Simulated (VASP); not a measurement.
# FeNi (Tetrataenite) (P4/mmm) in VASP: further runs, part 3 of 3

VASP 6.6.1. The steps go on from the part before.

### 5 Relaxation of cell and atoms, PBEsol, collinear spin, ferromagnetic start

The input, INCAR:

```
ALGO = Normal
EDIFF = 1E-7
EDIFFG = -0.01
ENCUT = 600
GGA = PS
IBRION = 2
ISIF = 3
ISMEAR = -1
ISPIN = 2
LASPH = T
LCHARG = F
LMAXMIX = 4
LORBIT = 11
LREAL = F
LWAVE = F
MAGMOM = 1 3
NELM = 150
NSW = 60
PREC = Accurate
SIGMA = 0.05
```

The input, KPOINTS:

```
k-points
0
Gamma
  10 10 8
```

The input, POSCAR:

```
FeNi
1.0
    2.5330000000      0.0000000000      0.0000000000
    0.0000000000      2.5330000000      0.0000000000
    0.0000000000      0.0000000000      3.5820000000
Ni Fe
1 1
Direct
    0.5000000000      0.5000000000      0.5000000000
    0.0000000000      0.0000000000      0.0000000000
```

Potentials or basis: VASP PAW PBE potentials, release 64 (Ni, Fe).

Started as:

```
$ cat potpaw_PBE.64/Ni/POTCAR potpaw_PBE.64/Fe/POTCAR > POTCAR
$ mpirun -np 1 vasp_std > vasp.out
```

OUTCAR:

```text
EDIFF = 1E-7
   EDIFFG = -0.01
   ENCUT = 600
   GGA = PS
   IBRION = 2
   ISIF = 3
   ISMEAR = -1
   ISPIN = 2
   LASPH = T
   LORBIT = 11
   LREAL = F
   NELM = 150
   NSW = 60
   PREC = Accurate

 ion  position               nearest neighbor table
   1  0.500  0.500  0.500-   2 2.53   2 2.53   2 2.53   2 2.53   2 2.53   2 2.53   2 2.53   2 2.53

   2  0.000  0.000  0.000-   1 2.53   1 2.53   1 2.53   1 2.53   1 2.53   1 2.53   1 2.53   1 2.53

  LATTYP: Found a simple tetragonal cell.
 ALAT       =     2.5330000000
 C/A-ratio  =     1.4141334386

  Lattice vectors:

 A1 = (   2.5330000000,   0.0000000000,   0.0000000000)
 A2 = (   0.0000000000,   2.5330000000,   0.0000000000)
 A3 = (   0.0000000000,   0.0000000000,   3.5820000000)

Analysis of symmetry for initial positions (statically):
=====================================================================
 Subroutine PRICEL returns:
 Original cell was already a primitive cell.

 Routine SETGRP: Setting up the symmetry group for a
 simple tetragonal supercell.

 Subroutine GETGRP returns: Found 16 space group operations
 (whereof 16 operations were pure point group operations)
 out of a pool of 16 trial point group operations.

The static configuration has the point symmetry D_4h.

Analysis of symmetry for dynamics (positions and initial velocities):
=====================================================================
 Subroutine PRICEL returns:
 Original cell was already a primitive cell.

 Routine SETGRP: Setting up the symmetry group for a
 simple tetragonal supercell.

 Subroutine GETGRP returns: Found 16 space group operations
[... 327 lines left out ...]

 spin component 1

 k-point     1 :       0.0000    0.0000    0.0000
  band No.  band energies     occupation
      1      -1.2492      1.00000
      2       2.5760      1.00000
      3       3.2645      1.00000
      4       5.2583      1.00000
      5       5.2583      1.00000
      6       5.2670      1.00000
      7       6.3290      1.00000
      8       6.4689      1.00000
      9       7.2799      1.00000
     10       7.5204      0.99942
     11       7.5204      0.99942
     12      10.3004      0.00000
     13      17.5377      0.00000
     14      22.7732      0.00000
[... 403 lines left out ...]
      4       4.9520      1.00000
      5       5.4697      1.00000
      6       5.4855      1.00000
      7       5.9010      1.00000
      8       6.3324      1.00000
      9       6.4001      1.00000
     10       6.6880      1.00000
     11       7.3720      0.99997
     12      11.6291      0.00000
     13      17.4271      0.00000
     14      19.4555      0.00000
     15      24.6464      0.00000

 [... further k-points ...]

 spin component 2

 k-point     1 :       0.0000    0.0000    0.0000
  band No.  band energies     occupation
      1      -1.0895      1.00000
      2       3.6966      1.00000
      3       4.4232      1.00000
      4       6.4631      1.00000
      5       6.4631      1.00000
      6       6.9189      1.00000
      7       7.4280      0.99991
      8       8.2336      0.00110
      9       9.6278      0.00000
     10       9.6278      0.00000
     11       9.9731      0.00000
     12      10.4823      0.00000
     13      18.5773      0.00000
     14      23.0346      0.00000
[... 444 lines left out ...]
  FREE ENERGIE OF THE ION-ELECTRON SYSTEM (eV)
  ---------------------------------------------------
  free  energy   TOTEN  =       -15.1646500932 eV

  energy  without entropy=      -15.1555869949  energy(sigma->0) =      -15.16011854

 reached required accuracy - stopping structural energy minimisation

 total charge

# of ion       s       p       d       tot
------------------------------------------
    1        0.537   0.576   8.327   9.440
    2        0.494   0.543   6.220   7.257
--------------------------------------------------
tot          1.031   1.119  14.548  16.697

 magnetization (x)

# of ion       s       p       d       tot
------------------------------------------
    1       -0.026  -0.061   0.728   0.641
    2       -0.001  -0.018   2.611   2.592
--------------------------------------------------
tot         -0.027  -0.079   3.339   3.233
```

OSZICAR:

```text
N       E                     dE             d eps       ncg     rms          rms(c)
DAV:   1     0.886730037766E+02    0.88673E+02   -0.97203E+03  6500   0.185E+03
DAV:   2    -0.150158135381E+02   -0.10369E+03   -0.96327E+02  6300   0.273E+02
[... 57 lines left out ...]
DAV:   2    -0.151652136645E+02   -0.36839E-03   -0.29282E-03  7859   0.164E+00    0.302E-01
DAV:   3    -0.151646894590E+02    0.52421E-03   -0.20539E-03  8114   0.153E+00    0.914E-02
DAV:   4    -0.151646555112E+02    0.33948E-04   -0.82013E-05  8587   0.260E-01    0.279E-02
DAV:   5    -0.151646518245E+02    0.36867E-05   -0.79989E-06  9114   0.440E-02    0.106E-02
DAV:   6    -0.151646500593E+02    0.17651E-05   -0.11327E-06  9256   0.137E-02    0.219E-03
DAV:   7    -0.151646500932E+02   -0.33854E-07   -0.78936E-08  3672   0.532E-03
   5 F= -.15164650E+02 E0= -.15160119E+02  d E =-.109939E-04  mag=     3.2470
```

CONTCAR:

```text
FeNi
   1.00000000000000
     2.4810509838837995    0.0000000000000000    0.0000000000000000
     0.0000000000000000    2.4810509838837995    0.0000000000000000
     0.0000000000000000    0.0000000000000000    3.5111713125308812
  Ni              Fe
     1     1
Direct
     0.5000000000000000    0.5000000000000000    0.5000000000000000
     1.0000000000000000    0.0000000000000000    0.0000000000000000

  0.00000000E+00  0.00000000E+00  0.00000000E+00
  0.00000000E+00  0.00000000E+00  0.00000000E+00
```

Run time: 2.1 min. Hardware: 1 thread of Intel Xeon 6975P-C (Granite Rapids), shared host; peak memory 0.21 GiB.

What came out:

| Item | Value |
| --- | --- |
| Free energy | -15.1647 eV |
| Relaxed volume | 10.81 Å³/atom |
| Relaxed cell | a = 2.481 Å, b = 2.481 Å, c = 3.511 Å, α = 90.00°, β = 90.00°, γ = 90.00° |
| Space group after relaxing (to 0.05 Å) | P4/mmm (No. 123) |
| Energy gained by relaxing | 26.4 meV/atom |
| Ionic steps | 5 |
| Pressure after relaxing | -0.1 GPa |
| Band gap on the k mesh | none (metal or under the smearing width) |
| Net moment | 3.25 μB per cell |
| Site moments | Ni +0.64; Fe +2.59 μB |
| Valence electrons inside the program's atomic spheres | Ni 9.44; Fe 7.26 |

Stress tensor (GPa, compression positive):
```
-0.12  0.00  0.00
 0.00 -0.12  0.00
 0.00  0.00  0.00
```

The path:
```tsv
step	energy change (eV)	largest force (eV/Å)	pressure (GPa)	volume (Å³)
1	0.0000	0.0000	-11.58	22.98
2	0.0024	0.0000	14.25	20.33
3	-0.0528	0.0000	-0.18	21.62
4	-0.0528	0.0000	0.09	21.60
5	-0.0529	0.0000	-0.08	21.61
```

Final structure:
```
Ni Fe
1.0
     2.48105    0.00000    0.00000
     0.00000    2.48105    0.00000
     0.00000    0.00000    3.51117
Ni Fe
1 1
Direct
  0.50000 0.50000 0.50000
  0.00000 0.00000 0.00000
```

Caveat: the PAW data sets were made with another functional, which shifts forces and pressure a little.

### 6 Overview

```tsv
task	level	cell	cutoff (eV)	smearing	gap on the mesh (eV)	pressure (GPa)	moment (μB)	relaxed volume (Å³/atom)
single point	PBE	as given	520	gaussian 0.011 eV	none	-2.6	3.29	-
relaxation of cell and atoms	PBE	relaxed	600	fermi-dirac 0.05 eV	none	0.1	3.29	11.32
relaxation of cell and atoms	PBEsol	relaxed	600	fermi-dirac 0.05 eV	none	-0.1	3.25	10.81
```

Alike in all rows: potentials or basis VASP PAW PBE potentials, release 64 (Ni, Fe); spin collinear, ferromagnetic start; k mesh 10 × 10 × 8.

Caveats: the PAW data sets were made with another functional, which shifts forces and pressure a little (some runs).

Absolute energies hang on the potentials; compare differences alone.
